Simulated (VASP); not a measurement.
Mg2TeS:

```
S Te Mg
1.0
     1.97411    1.13975    6.46765
    -1.97411    1.13975    6.46765
     0.00000   -2.27951    6.46765
S Te Mg
1 1 2
Direct
  0.00000 0.00000 0.00000
  0.50000 0.50000 0.50000
  0.25865 0.25865 0.25865
  0.74135 0.74135 0.74135
```

The cell was built by a generator and needn't be a form met in nature.

Base run:

```yaml
Program: VASP 6.6.1
Functional: r2SCAN
Potentials_or_basis: VASP PAW PBE potentials, release 64 (S, Te, Mg)
Cutoff: 520 eV
k_mesh: 6 × 6 × 6
Occupations: gaussian, width 0.01 eV
Spin: no spin polarisation
```

Its results: band gap on the k mesh 0.89 eV, indirect (least direct gap 1.69 eV); pressure -0.2 GPa; largest force 0.008 eV/Å.

Q: The run is repeated on the same cell with these changes: functional from r2SCAN to PBEsol. What comes out?

A: Band gap on the k mesh 0.34 eV, indirect (least direct gap 0.95 eV); pressure -1.1 GPa; largest force 0.040 eV/Å.

r2SCAN gives the wider gap, since meta-GGAs in the generalised Kohn-Sham scheme recover part of the derivative discontinuity.

Caveats: the PAW data sets were made with another functional, which shifts forces and pressure a little; spin-orbit coupling is left out, which moves the levels of the heavy elements.

A k mesh can miss the band edges.

Not every run made on this cell is shown here.

Wall-clock times with 4 atoms in the input: PBEsol single point, 2.4 min; r2SCAN single point, 13 min. They ran on one MPI rank of Intel Xeon Platinum 8375C (Ice Lake). Launch command: `mpirun -np 1 vasp_std > vasp.out`. This isn't a like-for-like benchmark. The hosts were shared with other jobs, which can slow a run.
